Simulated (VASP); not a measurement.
# TaP3 (Pm-3m) in VASP: a series of runs

TaP3 is run at these levels: PBE; tasks: single point, relaxation of cell and atoms.

Everything below comes from runs of VASP 6.6.1. Logs are shortened: lines on timing, memory, paths and dates and some standing lists are left out, and cuts for length are marked.

### Step 1. The cell of the first run

It takes space group Pm-3m (No. 221, cubic). Conventional cell: a = 3.907 Å, b = 3.907 Å, c = 3.907 Å, α = 90.00°, β = 90.00°, γ = 90.00°. Ta (site symmetry m-3m) has 12 P at 2.76 Å within 3.6 Å. P (site symmetry 4/mmm) has 4 Ta at 2.76 Å and 8 P at 2.76 Å within 3.6 Å.

### Step 2. Single point, PBE

Input file INCAR:

```
PREC = Accurate ; ENCUT = 500
EDIFF = 1E-6 ; ISMEAR = 0
SIGMA = 0.2 ; LREAL = F
LASPH = T ; NELM = 120
ALGO = Normal ; ISIF = 2
LWAVE = F ; LCHARG = F
GGA = PE ; NBANDS = 21
GGA_COMPAT = F
```

Input file KPOINTS:

```
Automatic mesh
0
Gamma
  5 5 5
```

Input file POSCAR:

```
TaP3
1.0
    3.9071418855      0.0000000000      0.0000000000
    0.0000000000      3.9071418855      0.0000000000
    0.0000000000      0.0000000000      3.9071418855
Ta P
1 3
Direct
    0.0000000000      0.0000000000      0.0000000000
    0.0000000000      0.5000000000      0.5000000000
    0.5000000000      0.0000000000      0.5000000000
    0.5000000000      0.5000000000      0.0000000000
```

Potentials or basis: VASP PAW PBE potentials, release 64 (Ta_pv, P).

Started as:

```sh
cat potpaw_PBE.64/Ta_pv/POTCAR potpaw_PBE.64/P/POTCAR > POTCAR
mpirun -np 1 vasp_std > vasp.out
```

OUTCAR:

```text
PREC = Accurate
   ENCUT = 500
   EDIFF = 1E-6
   ISMEAR = 0
   LREAL = F
   LASPH = T
   NELM = 120
   ISIF = 2
   GGA = PE

 ion  position               nearest neighbor table
   1  0.000  0.000  0.000-   2 2.76   3 2.76   4 2.76   2 2.76   3 2.76   2 2.76   4 2.76   2 2.76
                             3 2.76   4 2.76   3 2.76   4 2.76
   2  0.000  0.500  0.500-   1 2.76   3 2.76   4 2.76   1 2.76   4 2.76   1 2.76   3 2.76   1 2.76
                             3 2.76   4 2.76   4 2.76   3 2.76
   3  0.500  0.000  0.500-   1 2.76   2 2.76   4 2.76   1 2.76   4 2.76   2 2.76   4 2.76   4 2.76
                             1 2.76   2 2.76   1 2.76   2 2.76
   4  0.500  0.500  0.000-   1 2.76   2 2.76   3 2.76   2 2.76   3 2.76   1 2.76   3 2.76   3 2.76
                             1 2.76   2 2.76   2 2.76   1 2.76

  LATTYP: Found a simple cubic cell.
 ALAT       =     3.9071418855

  Lattice vectors:

 A1 = (   3.9071418855,   0.0000000000,   0.0000000000)
 A2 = (   0.0000000000,   3.9071418855,   0.0000000000)
 A3 = (   0.0000000000,   0.0000000000,   3.9071418855)

Analysis of symmetry for initial positions (statically):
=====================================================================
 Subroutine PRICEL returns:
 Original cell was already a primitive cell.

 Routine SETGRP: Setting up the symmetry group for a
 simple cubic supercell.

 Subroutine GETGRP returns: Found 48 space group operations
 (whereof 48 operations were pure point group operations)
 out of a pool of 48 trial point group operations.

The static configuration has the point symmetry O_h .

Analysis of symmetry for dynamics (positions and initial velocities):
=====================================================================
 Subroutine PRICEL returns:
 Original cell was already a primitive cell.

 Routine SETGRP: Setting up the symmetry group for a
 simple cubic supercell.

 Subroutine GETGRP returns: Found 48 space group operations
 (whereof 48 operations were pure point group operations)
 out of a pool of 48 trial point group operations.

The dynamic configuration has the point symmetry O_h .

 Subroutine INISYM returns: Found 48 space group operations
 (whereof 48 operations are pure point group operations),
 and found     1 'primitive' translations

----------------------------------------------------------------------------------------

                                     Primitive cell

  volume of cell :      59.6455

  direct lattice vectors                    reciprocal lattice vectors
     3.907141886  0.000000000  0.000000000     0.255941563  0.000000000  0.000000000
     0.000000000  3.907141886  0.000000000     0.000000000  0.255941563  0.000000000
     0.000000000  0.000000000  3.907141886     0.000000000  0.000000000  0.255941563

  length of vectors
     3.907141886  3.907141886  3.907141886     0.255941563  0.255941563  0.255941563

  position of ions in fractional coordinates (direct lattice)
     0.000000000  0.000000000  0.000000000
     0.000000000  0.500000000  0.500000000
     0.500000000  0.000000000  0.500000000
     0.500000000  0.500000000  0.000000000

  ion indices of the primitive-cell ions
   primitive index   ion index
                 1           1
                 2           2
                 3           3
                 4           4

----------------------------------------------------------------------------------------

 KPOINTS: Automatic mesh

Automatic generation of k-mesh.
 Grid dimensions read from file:
 generate k-points for:    5    5    5

 Generating k-lattice:

  Cartesian coordinates                     Fractional coordinates (reciprocal lattice)
     0.051188313  0.000000000  0.000000000     0.200000000  0.000000000  0.000000000
     0.000000000  0.051188313  0.000000000     0.000000000  0.200000000  0.000000000
     0.000000000  0.000000000  0.051188313     0.000000000  0.000000000  0.200000000

  Length of vectors
     0.051188313  0.051188313  0.051188313

  Shift w.r.t. Gamma in fractional coordinates (k-lattice)
     0.000000000  0.000000000  0.000000000

 Subroutine IBZKPT returns following result:
 ===========================================

 Found     10 irreducible k-points:

 Following reciprocal coordinates:
            Coordinates               Weight
  0.000000  0.000000  0.000000      1.000000
  0.200000  0.000000  0.000000      6.000000
  0.400000  0.000000  0.000000      6.000000
  0.200000  0.200000  0.000000     12.000000
  0.400000  0.200000  0.000000     24.000000
  0.400000  0.400000  0.000000     12.000000
  0.200000  0.200000  0.200000      8.000000
  0.400000  0.200000  0.200000     24.000000
  0.400000  0.400000  0.200000     24.000000
  0.400000  0.400000  0.400000      8.000000
   k-points           NKPTS =     10   k-points in BZ     NKDIM =     10   number of bands    NBANDS=     21
   number of dos      NEDOS =    301   number of ions     NIONS =      4
   total plane-waves  NPLWV =  21952
   dimension x,y,z NGX =    28 NGY =   28 NGZ =   28
   dimension x,y,z NGXF=    56 NGYF=   56 NGZF=   56
   ions per type =               1   3
   NGX,Y,Z   is equivalent  to a cutoff of  11.91, 11.91, 11.91 a.u.
   NGXF,Y,Z  is equivalent  to a cutoff of  23.83, 23.83, 23.83 a.u.
 SYSTEM =  unknown system
   PREC   = accura    normal or accurate (medium, high low for compatibility)
   ISTART =      0    job   : 0-new  1-cont  2-samecut
   ICHARG =      2    charge: 1-file 2-atom 10-const
   ISPIN  =      1    spin polarized calculation?
   LNONCOLLINEAR =      F non collinear calculations
   LSORBIT =      F    spin-orbit coupling
   LASPH  =      T    aspherical Exc in radial PAW
   ENCUT  =  500.0 eV  36.75 Ry    6.06 a.u.   7.12  7.12  7.12*2*pi/ulx,y,z
   NELM   =    120;   NELMIN=  2; NELMDL= -5     # of ELM steps
   EDIFF  = 0.1E-05   stopping-criterion for ELM
   LREAL  =      F    real-space projection
   EDIFFG = 0.1E-04   stopping-criterion for IOM
   NSW    =      0    number of steps for IOM
   IBRION =     -1    ionic relax: 0-MD 1-quasi-New 2-CG
   NFREE  =      0    steps in history (QN), initial steepest desc. (CG)
   ISIF   =      2    stress and relaxation
   ISYM   =      2    0-nonsym 1-usesym 2-fastsym
   POTIM  = 0.5000    time-step for ionic-motion
   TEBEG  =    0.0;   TEEND  =   0.0 temperature during run
   PSTRESS=    0.0 pullay stress
   NELECT =      26.0000    total number of electrons
   NUPDOWN=      -1.0000    fix difference up-down
   EMIN   =  10.00;   EMAX   =-10.00  energy-range for DOS
   EFERMI =   0.00;   METHOD = LEGACY
   ISMEAR =     0;   SIGMA  =   0.20  broadening in eV -4-tet -1-fermi 0-gaus
   EFERMI_NEDOS =   21; number of points for ismear=-14 and -15
   IALGO  =     38    algorithm
   IMIX   =      4    mixing-type and parameters
     AMIX     =   0.40;   BMIX     =  1.00
     AMIX_MAG =   1.60;   BMIX_MAG =  1.00
  volume/ion in A,a.u.               =      14.91       100.63
  Fermi-wavevector in a.u.,A,eV,Ry     =   1.241290  2.345699 20.963885  1.540802
  Thomas-Fermi vector in A             =   2.375695
   LORBIT       =      0    0 simple, 1 ext, 2 COOP (PROOUT), +10 PAW based schemes
   GGA     = PE    functional components
   LHFCALC =     F    Hartree Fock is set to
   AEXX    =    0.0000 exact exchange contribution
   IVDW    =     0    specifies the selected vdW correction
   LEPSILON=     F    determine dielectric tensor
   LRPA    =     F    only Hartree local field effects (RPA)
 non-spin polarized calculation
 Gauss-broadening in eV      SIGMA  =   0.20
  energy-cutoff  :      500.00
  volume of cell :       59.65
 maximum number of plane-waves:      1523
   NGX = 15   NGY = 15   NGZ = 15

 number of electron      26.0000002 magnetization

 Free energy of the ion-electron system (eV)
  ---------------------------------------------------
  ext. energy  EPLUGINS =         0.00000000
  ---------------------------------------------------
  free energy    TOTEN  =       -26.17713216 eV

  energy without entropy =      -26.10734718  energy(sigma->0) =      -26.14223967

 E-fermi :   9.5457     XC(G=0): -11.9434

 val. band max:        9.4676818507   @ k =   0.2000   0.2000   0.0000
 cond. band min:       9.6606882619   @ k =   0.4000   0.4000   0.2000
 fundamental gap:      0.1930064112
 Fermi energy:         9.5456519941

 k-point     1 :       0.0000    0.0000    0.0000
  band No.  band energies     occupation
      1     -25.9224      2.00000
      2     -25.9224      2.00000
      3     -25.9224      2.00000
      4      -6.1664      2.00000
      5       0.7067      2.00000
      6       0.7067      2.00000
[... 13 lines left out ...]
     20      13.0333      0.00000
     21      13.0333      0.00000

 k-point     2 :       0.2000    0.0000    0.0000
  band No.  band energies     occupation
      1     -25.9371      2.00000
      2     -25.9210      2.00000
      3     -25.9210      2.00000
      4      -5.7753      2.00000
      5      -0.6357      2.00000
      6       1.0050      2.00000
[... 13 lines left out ...]
     20      12.0888      0.00000
     21      12.5519      0.00000

 k-point     3 :       0.4000    0.0000    0.0000
  band No.  band energies     occupation
      1     -25.9607      2.00000
      2     -25.9189      2.00000
      3     -25.9189      2.00000
      4      -4.6891      2.00000
      5      -2.6878      2.00000
      6       1.7238      2.00000
[... 13 lines left out ...]
     20      14.2943      0.00000
     21      14.6847      0.00000
[... 121 lines left out ...]
 k-point     9 :       0.4000    0.4000    0.2000
  band No.  band energies     occupation
      1     -25.9537      2.00000
      2     -25.9533      2.00000
      3     -25.9288      2.00000
      4      -3.2110      2.00000
      5      -1.6856      2.00000
      6      -1.4102      2.00000
[... 13 lines left out ...]
     20      14.6902      0.00000
     21      15.1802      0.00000

 k-point    10 :       0.4000    0.4000    0.4000
  band No.  band energies     occupation
      1     -25.9508      2.00000
      2     -25.9502      2.00000
      3     -25.9502      2.00000
      4      -2.4795      2.00000
      5      -1.5518      2.00000
      6      -1.5518      2.00000
[... 13 lines left out ...]
     20      14.3523      0.00000
     21      14.3523      0.00000

------------------------ aborting loop because EDIFF is reached ----------------------------------------

  FORCE on cell =-STRESS in cart. coord.  units (eV):
  Direction    XX          YY          ZZ          XY          YZ          ZX
  --------------------------------------------------------------------------------------
  -------------------------------------------------------------------------------------
  Total        0.2096191      0.2096191      0.2096191     -0.0000000      0.0000000     -0.0000000
  in kB        5.6307181      5.6307181      5.6307181     -0.0000000      0.0000000     -0.0000000
  external PRESSURE =       5.6307181 kB  Pullay stress =       0.0000000 kB

 VOLUME and BASIS-vectors are now :
 -----------------------------------------------------------------------------
  energy-cutoff  :      500.00
  volume of cell :       59.65
      direct lattice vectors                 reciprocal lattice vectors
     3.907141886  0.000000000  0.000000000     0.255941563  0.000000000  0.000000000
     0.000000000  3.907141886  0.000000000     0.000000000  0.255941563  0.000000000
     0.000000000  0.000000000  3.907141886     0.000000000  0.000000000  0.255941563

 POSITION                                       TOTAL-FORCE (eV/Angst)
 -----------------------------------------------------------------------------------
      0.00000      0.00000      0.00000         0.000000      0.000000      0.000000
      0.00000      1.95357      1.95357         0.000000      0.000000      0.000000
      1.95357      0.00000      1.95357         0.000000      0.000000      0.000000
      1.95357      1.95357      0.00000         0.000000      0.000000      0.000000
 -----------------------------------------------------------------------------------
    total drift:                               -0.000000      0.000000      0.000000

  FREE ENERGIE OF THE ION-ELECTRON SYSTEM (eV)
  ---------------------------------------------------
  free  energy   TOTEN  =       -26.1771321619 eV

  energy  without entropy=      -26.1073471798  energy(sigma->0) =      -26.14223967
```

Wall time 11 s (1 thread of Intel Xeon 6975P-C, shared host); peak memory 0.15 GiB.

What came out:

- Free energy: -26.1771 eV
- Pressure: 0.6 GPa
- Band gap on the k mesh: zero (band 13 reaches 10.21 eV, above the bottom of band 14 at 8.94 eV)

Levels at points of the mesh, in eV from the Fermi level:
```csv
k point,band 9,band 10,band 11,band 12,band 13,band 14,band 15,band 16,band 17,band 18
"(0.00, 0.00, 0.00)",-5.85,-0.98,-0.98,-0.98,-0.61,-0.10,-0.10,-0.10,0.19,0.19
```

Caveat: spin-orbit coupling is left out, which moves the levels of the heavy elements.

(Continued in part 2 of 2.)
